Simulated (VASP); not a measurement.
Output of a VASP run:

File OSZICAR:
```
...
DAV:   2    -0.195094292799E+02    0.77696E-04   -0.25520E-04   856   0.131E-01    0.327E-02
DAV:   3    -0.195094051413E+02    0.24139E-04   -0.78865E-05   976   0.715E-02    0.148E-02
DAV:   4    -0.195094060415E+02   -0.90012E-06   -0.88793E-06  1104   0.176E-02
   3 F= -.20722846E+02 E0= -.20722543E+02  d E =-.439574E-03
       N       E                     dE             d eps       ncg     rms          rms(c)
DAV:   1    -0.195078279075E+02    0.15772E-02   -0.18054E-02   776   0.119E+00    0.167E-01
DAV:   2    -0.195075092800E+02    0.31863E-03   -0.10198E-03   864   0.263E-01    0.643E-02
DAV:   3    -0.195074135988E+02    0.95681E-04   -0.32413E-04   960   0.144E-01    0.309E-02
DAV:   4    -0.195074167902E+02   -0.31913E-05   -0.35651E-05  1120   0.355E-02    0.200E-02
DAV:   5    -0.195074213614E+02   -0.45712E-05   -0.58071E-06  1152   0.134E-02    0.804E-03
DAV:   6    -0.195074235651E+02   -0.22037E-05   -0.31472E-06   944   0.114E-02    0.187E-03
DAV:   7    -0.195074237781E+02   -0.21295E-06   -0.22316E-07   416   0.374E-03
   4 F= -.20722789E+02 E0= -.20722484E+02  d E =-.382930E-03
       N       E                     dE             d eps       ncg     rms          rms(c)
DAV:   1    -0.195092788062E+02   -0.18552E-02   -0.11628E-02   776   0.954E-01    0.135E-01
DAV:   2    -0.195090823042E+02    0.19650E-03   -0.65937E-04   864   0.211E-01    0.525E-02
DAV:   3    -0.195090215166E+02    0.60788E-04   -0.20310E-04   944   0.115E-01    0.237E-02
DAV:   4    -0.195090217535E+02   -0.23690E-06   -0.23251E-05  1128   0.283E-02    0.151E-02
DAV:   5    -0.195090219562E+02   -0.20270E-06   -0.30772E-06   872   0.994E-03
   5 F= -.20722847E+02 E0= -.20722545E+02  d E =-.440919E-03
       N       E                     dE             d eps       ncg     rms          rms(c)
DAV:   1    -0.195092613707E+02   -0.23962E-03   -0.24108E-04   776   0.139E-01    0.194E-02
DAV:   2    -0.195092570154E+02    0.43553E-05   -0.12792E-05   872   0.291E-02    0.746E-03
DAV:   3    -0.195092558286E+02    0.11868E-05   -0.47208E-06   920   0.171E-02    0.365E-03
DAV:   4    -0.195092557290E+02    0.99612E-07   -0.36915E-07   424   0.472E-03
   6 F= -.20722849E+02 E0= -.20722546E+02  d E =-.442184E-03
       N       E                     dE             d eps       ncg     rms          rms(c)
DAV:   1    -0.195113966247E+02   -0.21408E-02   -0.34062E-02   776   0.154E+00    0.192E-01
DAV:   2    -0.195109835372E+02    0.41309E-03   -0.26893E-03   944   0.356E-01    0.724E-02
DAV:   3    -0.195109063689E+02    0.77168E-04   -0.26823E-04  1040   0.100E-01    0.340E-02
DAV:   4    -0.195108901374E+02    0.16232E-04   -0.83937E-05  1192   0.601E-02    0.161E-02
DAV:   5    -0.195108903447E+02   -0.20725E-06   -0.40099E-06   896   0.149E-02
   7 F= -.20722891E+02 E0= -.20722585E+02  d E =-.419641E-04
       N       E                     dE             d eps       ncg     rms          rms(c)
DAV:   1    -0.195103385006E+02    0.55164E-03   -0.66448E-03   776   0.682E-01    0.842E-02
DAV:   2    -0.195102600243E+02    0.78476E-04   -0.51643E-04   944   0.158E-01    0.317E-02
DAV:   3    -0.195102448981E+02    0.15126E-04   -0.49976E-05  1032   0.439E-02    0.150E-02
DAV:   4    -0.195102425693E+02    0.23288E-05   -0.16107E-05  1200   0.264E-02    0.701E-03
DAV:   5    -0.195102435176E+02   -0.94830E-06   -0.64325E-07   432   0.645E-03
   8 F= -.20722943E+02 E0= -.20722639E+02  d E =-.947496E-04
```

### OUTCAR
```
------------------------ aborting loop because EDIFF is reached ----------------------------------------
 Edisp (eV)   -1.21270
  FORCE on cell =-STRESS in cart. coord.  units (eV):
  Direction    XX          YY          ZZ          XY          YZ          ZX
  --------------------------------------------------------------------------------------
  Total       0.00538     0.00538    -0.02824    -0.00000    -0.00000     0.00000
  in kB       0.11775     0.11775    -0.61804    -0.00000    -0.00000     0.00000
  external pressure =       -0.13 kB  Pullay stress =        0.00 kB
  volume of cell :       73.22
      direct lattice vectors                 reciprocal lattice vectors
     1.873008938 -3.244146866 -0.000000000     0.266950141 -0.154123725 -0.000000000
     1.873008938  3.244146866  0.000000000     0.266950141  0.154123725  0.000000000
     0.000000000 -0.000000000  6.024970471    -0.000000000 -0.000000000  0.165975917
  FREE ENERGIE OF THE ION-ELECTRON SYSTEM (eV)
  ---------------------------------------------------
  free  energy   TOTEN  =       -20.7229434486 eV

  energy  without entropy=      -20.7223348399  energy(sigma->0) =      -20.72263914

 reached required accuracy - stopping structural energy minimisation
```
(Selected blocks of OUTCAR.)

### POSCAR
```
ZrSe2
1
    1.8784149280    -3.2535103183    -0.0000000000
    1.8784149280     3.2535103183     0.0000000000
    0.0000000000    -0.0000000000     6.0110766282
Zr Se
1 2
Direct
  0.0000000000   0.0000000000   0.0000000000
  0.3333330000   0.6666670000   0.2639325317
  0.6666670000   0.3333330000   0.7360674683
```

### Question
Reconstruct the remaining input files.

### Answer
Several could match; the one computed here: the input of the run itself, PBE GGA with D3 dispersion (Becke-Johnson damping), plane waves, VASP's PBE PAW potentials (set 64).

File KPOINTS:
```
Automatic mesh
0
Gamma
6 6 4
0 0 0
```

INCAR:
```
# general
SYSTEM  = ZrSe2
PREC    = Accurate
ENCUT   = 520   # plane-wave cut-off (eV)
LREAL   = F   # projection in real space or not
LASPH   = T

# electronic loop
EDIFF   = 1E-6
NELM    = 100
ALGO    = Normal
LMAXMIX = 4   # l cut-off of mixed one-centre charges

# smearing
ISMEAR  = 0   # Gaussian
SIGMA   = 0.05   # width (eV)

# functional
GGA     = PE   # PBE
IVDW    = 12   # D3, Becke-Johnson

# ions
IBRION  = 2   # conjugate gradients
NSW     = 60
ISIF    = 3   # ions, shape and volume
EDIFFG  = -0.02   # ionic stop

# output
LWAVE   = F
LCHARG  = F
```

POTCAR, in this order: Zr_sv Se (PBE.64 set). Program: vasp_std.

The compound is ZrSe2 in the 1T layered structure. This run relaxes it. Symmetry was kept, so distortions that lower it aren't found. The k-mesh is coarse (spacing up to 0.32 per Å, 2π included), so the numbers may not be converged in it. The start is the result of an earlier pass.
